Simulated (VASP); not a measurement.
A 63-atom supercell of GaP (zinc blende) holds Ga vacancy in charge state -1. It is relaxed twice: without spin polarisation (0 μB, with partly filled levels smeared, so no open-shell singlet was tried), and spin-polarised with the total moment held at 2 μB. These are PBE GGA, VASP's PBE PAW potentials (set 64) (plane waves; VASP 6.6.1) values and carry that method's errors. Run with PREC = Normal, LREAL = Auto, ISYM = 0, NELECT = 254.0, EDIFF = 1E-5, 400 eV cut-off, 1×1×1 Γ-centred mesh, Gaussian smearing of 0.050 eV, potentials Ga P.

The cell is charged, with a uniform compensating background. The supercell is sampled at Γ alone, which is coarse: total energies, pressure and levels can be off, energies of defects by several tenths of an eV.

Problem. Which spin state lies lower, and by how much?

Solution. The state with 2 μB lies lower than the unpolarised one, by 0.09 eV in this cell. That is small beside the possible error of Γ-only sampling, so the order isn't settled.

The cell is a supercell with a defect, built from GaP (zinc blende).
